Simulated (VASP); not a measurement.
# Li (Pm-3m) in VASP: single point with PBEsol

Aim: the single point of Li with PBEsol.

All numbers are computed with VASP 6.6.1; they aren't measurements. Logs are shortened: lines on timing, memory, paths and dates and some standing lists are left out, and cuts for length are marked.

## 1. The crystal as given

The structure is cubic, space group Pm-3m (No. 221). The conventional cell has a = 2.739 Å, b = 2.739 Å, c = 2.739 Å, α = 90.00°, β = 90.00°, γ = 90.00°. Li (site symmetry m-3m) is surrounded by 6 Li at 2.74 Å.

The cell was built by a generator and needn't be a form met in nature.

## 2. Single point, PBEsol

File INCAR:

```
ALGO = Normal
EDIFF = 1E-6
ENCUT = 520
GGA = PS
ISIF = 2
ISMEAR = -1
LASPH = T
LCHARG = T
LELF = T
LREAL = F
LVHAR = T
LWAVE = F
NBANDS = 8
NELM = 80
PREC = Accurate
SIGMA = 0.13605693000000002
```

File KPOINTS:

```
k-points
0
Gamma
  12 12 12
```

File POSCAR:

```
Li
1.0
    2.7386751903      0.0000000000      0.0000000000
    0.0000000000      2.7386751903      0.0000000000
    0.0000000000      0.0000000000      2.7386751903
Li
1
Direct
    0.0000000000      0.0000000000      0.0000000000
```

Potentials or basis: VASP PAW PBE potentials, release 64 (Li_sv).

On the command line:

```
$ cat potpaw_PBE.64/Li_sv/POTCAR > POTCAR
$ mpirun -np 1 vasp_std > vasp.out
```

OUTCAR:

```text
EDIFF = 1E-6
   ENCUT = 520
   GGA = PS
   ISIF = 2
   ISMEAR = -1
   LASPH = T
   LREAL = F
   NELM = 80
   PREC = Accurate

 ion  position               nearest neighbor table
   1  0.000  0.000  0.000-

  LATTYP: Found a simple cubic cell.
 ALAT       =     2.7386751903

  Lattice vectors:

 A1 = (   2.7386751903,   0.0000000000,   0.0000000000)
 A2 = (   0.0000000000,   2.7386751903,   0.0000000000)
 A3 = (   0.0000000000,   0.0000000000,   2.7386751903)

Analysis of symmetry for initial positions (statically):
=====================================================================
 Subroutine PRICEL returns:
 Original cell was already a primitive cell.

 Routine SETGRP: Setting up the symmetry group for a
 simple cubic supercell.

 Subroutine GETGRP returns: Found 48 space group operations
 (whereof 48 operations were pure point group operations)
 out of a pool of 48 trial point group operations.

The static configuration has the point symmetry O_h .

Analysis of symmetry for dynamics (positions and initial velocities):
=====================================================================
 Subroutine PRICEL returns:
 Original cell was already a primitive cell.

 Routine SETGRP: Setting up the symmetry group for a
 simple cubic supercell.

 Subroutine GETGRP returns: Found 48 space group operations
 (whereof 48 operations were pure point group operations)
 out of a pool of 48 trial point group operations.

The dynamic configuration has the point symmetry O_h .

 Subroutine INISYM returns: Found 48 space group operations
 (whereof 48 operations are pure point group operations),
 and found     1 'primitive' translations

----------------------------------------------------------------------------------------

                                     Primitive cell

  volume of cell :      20.5410

  direct lattice vectors                    reciprocal lattice vectors
     2.738675190  0.000000000  0.000000000     0.365140051  0.000000000  0.000000000
     0.000000000  2.738675190  0.000000000     0.000000000  0.365140051  0.000000000
     0.000000000  0.000000000  2.738675190     0.000000000  0.000000000  0.365140051

  length of vectors
     2.738675190  2.738675190  2.738675190     0.365140051  0.365140051  0.365140051

  position of ions in fractional coordinates (direct lattice)
     0.000000000  0.000000000  0.000000000

  ion indices of the primitive-cell ions
   primitive index   ion index
                 1           1

----------------------------------------------------------------------------------------

 KPOINTS: k-points

Automatic generation of k-mesh.
 Grid dimensions read from file:
 generate k-points for:   12   12   12

 Generating k-lattice:

  Cartesian coordinates                     Fractional coordinates (reciprocal lattice)
     0.030428338  0.000000000  0.000000000     0.083333333  0.000000000  0.000000000
     0.000000000  0.030428338  0.000000000     0.000000000  0.083333333  0.000000000
     0.000000000  0.000000000  0.030428338     0.000000000  0.000000000  0.083333333

  Length of vectors
     0.030428338  0.030428338  0.030428338

  Shift w.r.t. Gamma in fractional coordinates (k-lattice)
     0.000000000  0.000000000  0.000000000

 Subroutine IBZKPT returns following result:
 ===========================================

 Found     84 irreducible k-points:

 Following reciprocal coordinates:
            Coordinates               Weight
  0.000000  0.000000  0.000000      1.000000
  0.083333  0.000000  0.000000      6.000000
  0.166667  0.000000  0.000000      6.000000
  0.250000  0.000000  0.000000      6.000000
  0.333333  0.000000  0.000000      6.000000
  0.416667  0.000000  0.000000      6.000000
[... 16 lines left out ...]
  0.333333  0.333333  0.000000     12.000000
  0.416667  0.333333  0.000000     24.000000
 [... further k-points ...]
   k-points           NKPTS =     84   k-points in BZ     NKDIM =     84   number of bands    NBANDS=      8
   number of dos      NEDOS =    301   number of ions     NIONS =      1
   total plane-waves  NPLWV =   8000
   dimension x,y,z NGX =    20 NGY =   20 NGZ =   20
   dimension x,y,z NGXF=    40 NGYF=   40 NGZF=   40
   ions per type =               1
   NGX,Y,Z   is equivalent  to a cutoff of  12.14, 12.14, 12.14 a.u.
   NGXF,Y,Z  is equivalent  to a cutoff of  24.28, 24.28, 24.28 a.u.
 SYSTEM =  unknown system
   PREC   = accura    normal or accurate (medium, high low for compatibility)
   ISTART =      0    job   : 0-new  1-cont  2-samecut
   ICHARG =      2    charge: 1-file 2-atom 10-const
   ISPIN  =      1    spin polarized calculation?
   LNONCOLLINEAR =      F non collinear calculations
   LSORBIT =      F    spin-orbit coupling
   LASPH  =      T    aspherical Exc in radial PAW
   ENCUT  =  520.0 eV  38.22 Ry    6.18 a.u.   5.09  5.09  5.09*2*pi/ulx,y,z
   NELM   =     80;   NELMIN=  2; NELMDL= -5     # of ELM steps
   EDIFF  = 0.1E-05   stopping-criterion for ELM
   LREAL  =      F    real-space projection
   EDIFFG = 0.1E-04   stopping-criterion for IOM
   NSW    =      0    number of steps for IOM
   IBRION =     -1    ionic relax: 0-MD 1-quasi-New 2-CG
   NFREE  =      0    steps in history (QN), initial steepest desc. (CG)
   ISIF   =      2    stress and relaxation
   ISYM   =      2    0-nonsym 1-usesym 2-fastsym
   POTIM  = 0.5000    time-step for ionic-motion
   TEBEG  =    0.0;   TEEND  =   0.0 temperature during run
   PSTRESS=    0.0 pullay stress
   NELECT =       3.0000    total number of electrons
   NUPDOWN=      -1.0000    fix difference up-down
   EMIN   =  10.00;   EMAX   =-10.00  energy-range for DOS
   EFERMI =   0.00;   METHOD = LEGACY
   ISMEAR =    -1;   SIGMA  =   0.14  broadening in eV -4-tet -1-fermi 0-gaus
   EFERMI_NEDOS =   21; number of points for ismear=-14 and -15
   IALGO  =     38    algorithm
   IMIX   =      4    mixing-type and parameters
     AMIX     =   0.40;   BMIX     =  1.00
     AMIX_MAG =   1.60;   BMIX_MAG =  1.00
  volume/ion in A,a.u.               =      20.54       138.62
  Fermi-wavevector in a.u.,A,eV,Ry     =   0.862134  1.629197 10.112868  0.743275
  Thomas-Fermi vector in A             =   1.979891
   LORBIT       =      0    0 simple, 1 ext, 2 COOP (PROOUT), +10 PAW based schemes
   GGA     = PS    functional components
   LHFCALC =     F    Hartree Fock is set to
   AEXX    =    0.0000 exact exchange contribution
   IVDW    =     0    specifies the selected vdW correction
   LEPSILON=     F    determine dielectric tensor
   LRPA    =     F    only Hartree local field effects (RPA)
 non-spin polarized calculation
  energy-cutoff  :      520.00
  volume of cell :       20.54
 maximum number of plane-waves:       568
   NGX = 11   NGY = 11   NGZ = 11

 number of electron       3.0000012 magnetization

 Free energy of the ion-electron system (eV)
  ---------------------------------------------------
  ext. energy  EPLUGINS =         0.00000000
  ---------------------------------------------------
  free energy    TOTEN  =        -1.85848408 eV

  energy without entropy =       -1.83295257  energy(sigma->0) =       -1.84571833

 E-fermi :   0.5607     XC(G=0):  -6.9836

 val. band max:        0.5601578832   @ k =   0.3333   0.3333   0.0833
 cond. band min:       0.6445721720   @ k =   0.4167   0.2500   0.0833
 fundamental gap:      0.0844142888
 Fermi energy:         0.5606721874

 k-point     1 :       0.0000    0.0000    0.0000
  band No.  band energies     occupation
      1     -45.6269      2.00000
      2      -2.9139      2.00000
      3      12.4657      0.00000
      4      12.4657      0.00000
      5      12.4657      0.00000
      6      14.8109      0.00000
      7      14.8109      0.00000
      8      21.0127      0.00000

 k-point     2 :       0.0833    0.0000    0.0000
  band No.  band energies     occupation
      1     -45.6257      2.00000
      2      -2.8118      2.00000
      3      10.7956      0.00000
      4      12.5870      0.00000
      5      12.5870      0.00000
      6      14.9471      0.00000
      7      16.6190      0.00000
      8      20.9484      0.00000

 k-point     3 :       0.1667    0.0000    0.0000
  band No.  band energies     occupation
      1     -45.6217      2.00000
      2      -2.5049      2.00000
      3       8.5409      0.00000
      4      12.9465      0.00000
      5      12.9465      0.00000
      6      15.3550      0.00000
      7      18.8791      0.00000
      8      21.1917      0.00000

 k-point     4 :       0.2500    0.0000    0.0000
  band No.  band energies     occupation
      1     -45.6163      2.00000
      2      -2.0022      2.00000
      3       6.4667      0.00000
      4      13.5237      0.00000
      5      13.5237      0.00000
      6      16.0301      0.00000
      7      19.3476      0.00000
      8      23.1374      0.00000

 k-point     5 :       0.3333    0.0000    0.0000
  band No.  band energies     occupation
      1     -45.6109      2.00000
      2      -1.3284      2.00000
      3       4.6605      0.00000
      4      14.2645      0.00000
      5      14.2645      0.00000
      6      16.9586      0.00000
      7      19.0387      0.00000
      8      22.5285      0.00000
[... 177 lines left out ...]
 k-point    22 :       0.5000    0.2500    0.0000
  band No.  band energies     occupation
      1     -45.5954      2.00000
      2       1.0542      0.05179
      3       3.0457      0.00000
      4      11.1729      0.00000
      5      11.3425      0.00000
      6      16.3297      0.00000
      7      20.9507      0.00000
      8      21.5809      0.00000

 k-point    23 :       0.3333    0.3333    0.0000
  band No.  band energies     occupation
      1     -45.5955      2.00000
      2       0.4415      1.41179
      3       4.8047      0.00000
      4       8.4634      0.00000
      5      12.4028      0.00000
      6      15.9683      0.00000
      7      21.1290      0.00000
      8      23.8616      0.00000

 k-point    24 :       0.4167    0.3333    0.0000
  band No.  band energies     occupation
      1     -45.5916      2.00000
      2       1.3331      0.00682
      3       4.0029      0.00000
      4       8.5771      0.00000
      5      10.8666      0.00000
      6      16.6443      0.00000
      7      21.6292      0.00000
      8      23.0256      0.00000

 [... further k-points ...]

------------------------ aborting loop because EDIFF is reached ----------------------------------------

  FORCE on cell =-STRESS in cart. coord.  units (eV):
  Direction    XX          YY          ZZ          XY          YZ          ZX
  --------------------------------------------------------------------------------------
  -------------------------------------------------------------------------------------
  Total       -0.0202697     -0.0202697     -0.0202697      0.0000000     -0.0000000      0.0000000
  in kB       -1.5810164     -1.5810164     -1.5810164      0.0000000     -0.0000000      0.0000000
  external PRESSURE =      -1.5810164 kB  Pullay stress =       0.0000000 kB

 VOLUME and BASIS-vectors are now :
 -----------------------------------------------------------------------------
  energy-cutoff  :      520.00
  volume of cell :       20.54
      direct lattice vectors                 reciprocal lattice vectors
     2.738675190  0.000000000  0.000000000     0.365140051  0.000000000  0.000000000
     0.000000000  2.738675190  0.000000000     0.000000000  0.365140051  0.000000000
     0.000000000  0.000000000  2.738675190     0.000000000  0.000000000  0.365140051

 POSITION                                       TOTAL-FORCE (eV/Angst)
 -----------------------------------------------------------------------------------
      0.00000      0.00000      0.00000         0.000000      0.000000      0.000000
 -----------------------------------------------------------------------------------
    total drift:                               -0.000000      0.000000      0.000000

  FREE ENERGIE OF THE ION-ELECTRON SYSTEM (eV)
  ---------------------------------------------------
  free  energy   TOTEN  =        -1.8584840846 eV

  energy  without entropy=       -1.8329525680  energy(sigma->0) =       -1.84571833
```

It took 3.5 s on 1 thread of Intel Xeon 6975P-C, shared host; peak memory 0.12 GiB.

Results:

| Item | Value |
| --- | --- |
| Free energy | -1.8585 eV |
| Band gap on the k mesh | none (metal or under the smearing width) |

Caveat: the cutoff is under 1.25 times the usual one of these potentials, so pressure, stress and relaxed cells hold a basis-set (Pulay) error; the PAW data sets were made with another functional, which shifts forces and pressure a little.
